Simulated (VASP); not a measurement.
# H18C9O13 in VASP: single point with PBE

Aim: the single point of H18C9O13 with PBE.

Program: VASP 6.6.1. These are calculated values, not measurements. Logs are shortened: lines on timing, memory, paths and dates and some standing lists are left out, and cuts for length are marked.

## Step 1: The cell of the first run

The cell holds a disordered packing, 40 atoms: a = 8.228 Å, b = 8.228 Å, c = 8.228 Å, α = 90.00°, β = 90.00°, γ = 90.00°.

## Step 2: Single point, PBE

Input file INCAR:

```
PREC = Accurate
ENCUT = 520
EDIFF = 1E-6
ISMEAR = -1
SIGMA = 0.02
LREAL = Auto
LASPH = T
NELM = 120
ALGO = Normal
ISIF = 2
LWAVE = F
LCHARG = T
GGA = PE
LELF = T
LVHAR = T
NBANDS = 92
GGA_COMPAT = F
```

Input file KPOINTS:

```
regular mesh
0
Gamma
  1 1 1
```

Input file POSCAR:

```
H18C9O13
1.0
    8.2278250000      0.0000000000      0.0000000000
    0.0000000000      8.2278250000      0.0000000000
    0.0000000000      0.0000000000      8.2278250000
O C H
13 9 18
Direct
   -0.0238702209      0.3955115720      0.1017644396
   -0.1428445549      0.1677964711      0.0281119251
    0.3820329188     -0.1799503514      0.8746661481
    0.4719594790      0.0833999265      0.8331728008
    0.5628826573      0.6234819044      0.4153953201
    0.6811763741      0.8842312519      0.3608851671
    0.5559306378      0.3093648686      0.0774931407
    0.3750079760      0.5365087371      0.0867543974
    0.1058116817      0.4647643818      0.8361748093
    1.0597332831      0.7268749639      0.3724678150
    0.8797707778      0.3211541325      0.5310516449
    0.2447183794      0.0071829432      0.4327753689
    0.7229978761      0.8016213276      0.8009771720
   -0.1392226986      0.2670329036      0.1322463713
    0.3680559565     -0.0165049694      0.8587931805
    0.6878002388      0.7348236016      0.3453038926
    0.4583471331      0.4301136692      0.0222416009
    0.1712967886      0.5928419722      0.8136779769
    1.1485538402      0.7325751338      0.2628033533
    0.8019616363      0.4050037525      0.6250983705
    0.2858228025      0.1251485052      0.5133920568
    0.7846788185      0.7672987697      0.9300027650
    0.0416513477      0.4179597889     -0.0103429521
   -0.1815668175      0.3131204176      0.2523388623
    0.4797865779     -0.2247981696      0.8158170598
    0.2305834166     -0.0001823082      0.9081622421
    0.4520149614      0.6530887567      0.4444066324
    0.7938793059      0.6801189865      0.3206072079
    0.5724842227      0.3017565395      0.1910346902
    0.4242798066      0.3683719574     -0.0888813265
    0.1079507646      0.7009750450      0.8670092035
    0.2661821320      0.5981046024      0.7259026535
    1.1001084734      0.7052775187      0.1402557784
    1.2922127051      0.7497121050      0.2703509129
    0.8377426598      0.5303953353      0.6346877820
    0.7117190752      0.3352161720      0.7050709027
    0.3775481370      0.1777626529      0.6139775700
    0.2100798206      0.2347643515      0.4704523978
    0.9050022333      0.7633609125      0.9354233956
    0.7073558322      0.7499916442      1.0347205975
```

Potentials or basis: VASP PAW PBE potentials, release 64 (O, C, H).

Started as:

```console
$ cat potpaw_PBE.64/O/POTCAR potpaw_PBE.64/C/POTCAR potpaw_PBE.64/H/POTCAR > POTCAR
$ mpirun -np 1 vasp_gam > vasp.out
```

OUTCAR:

```text
PREC = Accurate
   ENCUT = 520
   EDIFF = 1E-6
   ISMEAR = -1
   LREAL = Auto
   LASPH = T
   NELM = 120
   ISIF = 2
   GGA = PE

 ion  position               nearest neighbor table
   1  0.976  0.396  0.102-  23 1.08  14 1.44
   2  0.857  0.168  0.028-  14 1.18
   3  0.382  0.820  0.875-  25 1.01  15 1.36
   4  0.472  0.083  0.833-  15 1.20
   5  0.563  0.623  0.415-  27 0.97  16 1.49
   6  0.681  0.884  0.361-  16 1.24
   7  0.556  0.309  0.077-  29 0.95  17 1.36
   8  0.375  0.537  0.087-  17 1.23
   9  0.106  0.465  0.836-  18 1.20  23 1.42
  10  0.060  0.727  0.372-  19 1.16
  11  0.880  0.321  0.531-  20 1.22
  12  0.245  0.007  0.433-  21 1.22
  13  0.723  0.802  0.801-  22 1.21
  14  0.861  0.267  0.132-  24 1.11   2 1.18   1 1.44
  15  0.368  0.983  0.859-   4 1.20  26 1.21   3 1.36
  16  0.688  0.735  0.345-  28 1.00   6 1.24   5 1.49
  17  0.458  0.430  0.022-  30 1.08   8 1.23   7 1.36
  18  0.171  0.593  0.814-  32 1.06  31 1.12   9 1.20
  19  0.149  0.733  0.263-  33 1.11  10 1.16  34 1.19
  20  0.802  0.405  0.625-  35 1.08  36 1.15  11 1.22
  21  0.286  0.125  0.513-  38 1.15  37 1.20  12 1.22
  22  0.785  0.767  0.930-  39 0.99  40 1.08  13 1.21
  23  0.042  0.418  0.990-   1 1.08   9 1.42
  24  0.818  0.313  0.252-  14 1.11
  25  0.480  0.775  0.816-   3 1.01
  26  0.231  1.000  0.908-  15 1.21
  27  0.452  0.653  0.444-   5 0.97
  28  0.794  0.680  0.321-  16 1.00
  29  0.572  0.302  0.191-   7 0.95
[... 9 lines left out ...]
  39  0.905  0.763  0.935-  22 0.99
  40  0.707  0.750  0.035-  22 1.08

  LATTYP: Found a simple cubic cell.
 ALAT       =     8.2278250000

  Lattice vectors:

 A1 = (   8.2278250000,   0.0000000000,   0.0000000000)
 A2 = (   0.0000000000,   8.2278250000,   0.0000000000)
 A3 = (   0.0000000000,   0.0000000000,   8.2278250000)

Analysis of symmetry for initial positions (statically):
=====================================================================
 Subroutine PRICEL returns:
 Original cell was already a primitive cell.

 Routine SETGRP: Setting up the symmetry group for a
 simple cubic supercell.

 Subroutine GETGRP returns: Found  1 space group operations
 (whereof  1 operations were pure point group operations)
 out of a pool of 48 trial point group operations.

The static configuration has the point symmetry C_1 .

Analysis of symmetry for dynamics (positions and initial velocities):
=====================================================================
 Subroutine PRICEL returns:
 Original cell was already a primitive cell.

 Routine SETGRP: Setting up the symmetry group for a
 simple cubic supercell.

 Subroutine GETGRP returns: Found  1 space group operations
 (whereof  1 operations were pure point group operations)
 out of a pool of 48 trial point group operations.

The dynamic configuration has the point symmetry C_1 .

 Subroutine INISYM returns: Found  1 space group operations
 (whereof  1 operations are pure point group operations),
 and found     1 'primitive' translations

----------------------------------------------------------------------------------------

                                     Primitive cell

  volume of cell :     556.9999

  direct lattice vectors                    reciprocal lattice vectors
     8.227825000  0.000000000  0.000000000     0.121538803  0.000000000  0.000000000
     0.000000000  8.227825000  0.000000000     0.000000000  0.121538803  0.000000000
     0.000000000  0.000000000  8.227825000     0.000000000  0.000000000  0.121538803

  length of vectors
     8.227825000  8.227825000  8.227825000     0.121538803  0.121538803  0.121538803

  position of ions in fractional coordinates (direct lattice)
     0.976129779  0.395511572  0.101764440
     0.857155445  0.167796471  0.028111925
     0.382032919  0.820049649  0.874666148
     0.471959479  0.083399927  0.833172801
     0.562882657  0.623481904  0.415395320
     0.681176374  0.884231252  0.360885167
[... 32 lines left out ...]
     0.905002233  0.763360912  0.935423396
     0.707355832  0.749991644  0.034720597

  ion indices of the primitive-cell ions
   primitive index   ion index
                 1           1
                 2           2
                 3           3
                 4           4
                 5           5
                 6           6
[... 32 lines left out ...]
                39          39
                40          40

----------------------------------------------------------------------------------------

 KPOINTS: regular mesh

Automatic generation of k-mesh.
 Grid dimensions read from file:
 generate k-points for:    1    1    1

 Generating k-lattice:

  Cartesian coordinates                     Fractional coordinates (reciprocal lattice)
     0.121538803  0.000000000  0.000000000     1.000000000  0.000000000  0.000000000
     0.000000000  0.121538803  0.000000000     0.000000000  1.000000000  0.000000000
     0.000000000  0.000000000  0.121538803     0.000000000  0.000000000  1.000000000

  Length of vectors
     0.121538803  0.121538803  0.121538803

  Shift w.r.t. Gamma in fractional coordinates (k-lattice)
     0.000000000  0.000000000  0.000000000

 Subroutine IBZKPT returns following result:
 ===========================================

 Found      1 irreducible k-points:

 Following reciprocal coordinates:
            Coordinates               Weight
  0.000000  0.000000  0.000000      1.000000
   k-points           NKPTS =      1   k-points in BZ     NKDIM =      1   number of bands    NBANDS=     92
   number of dos      NEDOS =    301   number of ions     NIONS =     40
   total plane-waves  NPLWV = 262144
   dimension x,y,z NGX =    64 NGY =   64 NGZ =   64
   dimension x,y,z NGXF=   128 NGYF=  128 NGZF=  128
   ions per type =              13   9  18
   NGX,Y,Z   is equivalent  to a cutoff of  12.93, 12.93, 12.93 a.u.
   NGXF,Y,Z  is equivalent  to a cutoff of  25.86, 25.86, 25.86 a.u.
 SYSTEM =  unknown system
   PREC   = accura    normal or accurate (medium, high low for compatibility)
   ISTART =      0    job   : 0-new  1-cont  2-samecut
   ICHARG =      2    charge: 1-file 2-atom 10-const
   ISPIN  =      1    spin polarized calculation?
   LNONCOLLINEAR =      F non collinear calculations
   LSORBIT =      F    spin-orbit coupling
   LASPH  =      T    aspherical Exc in radial PAW
   ENCUT  =  520.0 eV  38.22 Ry    6.18 a.u.  15.30 15.30 15.30*2*pi/ulx,y,z
   NELM   =    120;   NELMIN=  2; NELMDL= -5     # of ELM steps
   EDIFF  = 0.1E-05   stopping-criterion for ELM
   LREAL  =      T    real-space projection
   EDIFFG = 0.1E-04   stopping-criterion for IOM
   NSW    =      0    number of steps for IOM
   IBRION =     -1    ionic relax: 0-MD 1-quasi-New 2-CG
   NFREE  =      0    steps in history (QN), initial steepest desc. (CG)
   ISIF   =      2    stress and relaxation
   ISYM   =      2    0-nonsym 1-usesym 2-fastsym
   POTIM  = 0.5000    time-step for ionic-motion
   TEBEG  =    0.0;   TEEND  =   0.0 temperature during run
   PSTRESS=    0.0 pullay stress
   NELECT =     132.0000    total number of electrons
   NUPDOWN=      -1.0000    fix difference up-down
   EMIN   =  10.00;   EMAX   =-10.00  energy-range for DOS
   EFERMI =   0.00;   METHOD = LEGACY
   ISMEAR =    -1;   SIGMA  =   0.02  broadening in eV -4-tet -1-fermi 0-gaus
   EFERMI_NEDOS =   21; number of points for ismear=-14 and -15
   IALGO  =     38    algorithm
   IMIX   =      4    mixing-type and parameters
     AMIX     =   0.40;   BMIX     =  1.00
     AMIX_MAG =   1.60;   BMIX_MAG =  1.00
  volume/ion in A,a.u.               =      13.92        93.97
  Fermi-wavevector in a.u.,A,eV,Ry     =   1.013089  1.914461 13.964341  1.026350
  Thomas-Fermi vector in A             =   2.146237
   LORBIT       =      0    0 simple, 1 ext, 2 COOP (PROOUT), +10 PAW based schemes
   GGA     = PE    functional components
   LHFCALC =     F    Hartree Fock is set to
   AEXX    =    0.0000 exact exchange contribution
   IVDW    =     0    specifies the selected vdW correction
   LEPSILON=     F    determine dielectric tensor
   LRPA    =     F    only Hartree local field effects (RPA)
 non-spin polarized calculation
  energy-cutoff  :      520.00
  volume of cell :      557.00
 maximum number of plane-waves:      7578
 NGX is ok and might be reduce to    64
   NGX = 31   NGY = 31   NGZ = 31

 number of electron     131.9999997 magnetization

 Free energy of the ion-electron system (eV)
  ---------------------------------------------------
  ext. energy  EPLUGINS =         0.00000000
  ---------------------------------------------------
  free energy    TOTEN  =      -226.06637716 eV

  energy without entropy =     -226.06637716  energy(sigma->0) =     -226.06637716

 E-fermi :  -1.8534     XC(G=0):  -6.4891

 val. band max:       -2.3593618408   @ k =   0.0000   0.0000   0.0000
 cond. band min:      -0.0649666817   @ k =   0.0000   0.0000   0.0000
 fundamental gap:      2.2943951592
 Fermi energy:        -1.8534157856

 k-point     1 :       0.0000    0.0000    0.0000
  band No.  band energies     occupation
      1     -24.8807      2.00000
      2     -24.8122      2.00000
      3     -24.6685      2.00000
      4     -23.9339      2.00000
      5     -23.9007      2.00000
      6     -23.6395      2.00000
[... 70 lines left out ...]
     77       3.2531      0.00000
     78       3.3283      0.00000
 [bands above 78 left out]

------------------------ aborting loop because EDIFF is reached ----------------------------------------

  FORCE on cell =-STRESS in cart. coord.  units (eV):
  Direction    XX          YY          ZZ          XY          YZ          ZX
  --------------------------------------------------------------------------------------
  -------------------------------------------------------------------------------------
  Total        3.6267249      3.2740317     10.2053441     -4.0386350      1.7120142      1.5794579
  in kB       10.4320596      9.4175584     29.3550684    -11.6168945      4.9245076      4.5432173
  external PRESSURE =      16.4015621 kB  Pullay stress =       0.0000000 kB

 VOLUME and BASIS-vectors are now :
 -----------------------------------------------------------------------------
  energy-cutoff  :      520.00
  volume of cell :      557.00
      direct lattice vectors                 reciprocal lattice vectors
     8.227825000  0.000000000  0.000000000     0.121538803  0.000000000  0.000000000
     0.000000000  8.227825000  0.000000000     0.000000000  0.121538803  0.000000000
     0.000000000  0.000000000  8.227825000     0.000000000  0.000000000  0.121538803

 POSITION                                       TOTAL-FORCE (eV/Angst)
 -----------------------------------------------------------------------------------
      8.03142      3.25420      0.83730        -0.157611      0.839399      0.774938
      7.05253      1.38060      0.23130        -1.663759     -3.117788     -0.334871
      3.14330      6.74722      7.19660         0.982603     -0.315797     -1.249460
      3.88320      0.68620      6.85520        -0.080207      0.003982     -0.522390
      4.63130      5.12990      3.41780         2.602280     -0.282327     -1.295077
      5.60460      7.27530      2.96930        -0.350351     -2.327472     -0.881813
[... 32 lines left out ...]
      7.44620      6.28080      7.69650         4.788272     -0.277482      0.823472
      5.82000      6.17080      0.28568        -0.240173     -0.301705      0.980433
 -----------------------------------------------------------------------------------
    total drift:                               -0.003001      0.011407      0.014558

  FREE ENERGIE OF THE ION-ELECTRON SYSTEM (eV)
  ---------------------------------------------------
  free  energy   TOTEN  =      -226.0663771622 eV

  energy  without entropy=     -226.0663771622  energy(sigma->0) =     -226.06637716
```

It took 2.1 min on 1 thread of Intel Xeon 8481C, shared host; peak memory 0.55 GiB.

What came out:

```
Free energy            : -226.0664 eV
Pressure               : 1.6 GPa
Largest force          : 7.897 eV/Å
Band gap on the k mesh : 2.29 eV
```

Forces on the atoms (eV/Å):
```
O   -0.158  0.839  0.775
O   -1.664 -3.118 -0.335
O    0.983 -0.316 -1.249
O   -0.080  0.004 -0.522
O    2.602 -0.282 -1.295
O   -0.350 -2.327 -0.882
O   -0.149  0.954 -0.645
O    1.739 -0.593 -0.012
O   -0.193 -2.687  0.023
O   -2.692 -0.115  4.207
O    0.104 -0.227 -0.636
O    1.761 -1.028  1.523
O   -0.846 -0.180 -1.436
C    4.447  4.311 -1.269
C   -2.416 -0.608  2.442
C   -5.519  4.123  3.861
C   -2.243 -1.601  0.485
C   -1.572  1.822  0.068
C    4.089 -0.286 -3.498
C    0.092 -2.192  0.328
C   -1.591  3.763 -1.270
C   -4.014  0.663 -0.381
H   -1.888 -1.195  1.478
H   -0.613 -1.322 -0.010
H    0.097  0.812  0.698
H    1.908  0.670 -1.015
H    0.239  1.174 -0.372
H    3.069 -2.654 -1.165
H    0.172  0.358  1.933
H   -0.054  0.853 -1.731
H    1.059  0.131 -0.270
H    1.158  0.573 -0.738
H    0.246  0.197 -0.539
H   -1.833  0.077 -0.043
H   -0.460  1.206  0.487
H    0.191  1.153 -0.231
H   -0.645 -2.332 -1.267
H    0.478 -0.040  0.700
H    4.788 -0.277  0.823
H   -0.240 -0.302  0.980
```

Caveat: the k points lie up to 0.76 Å⁻¹ apart.
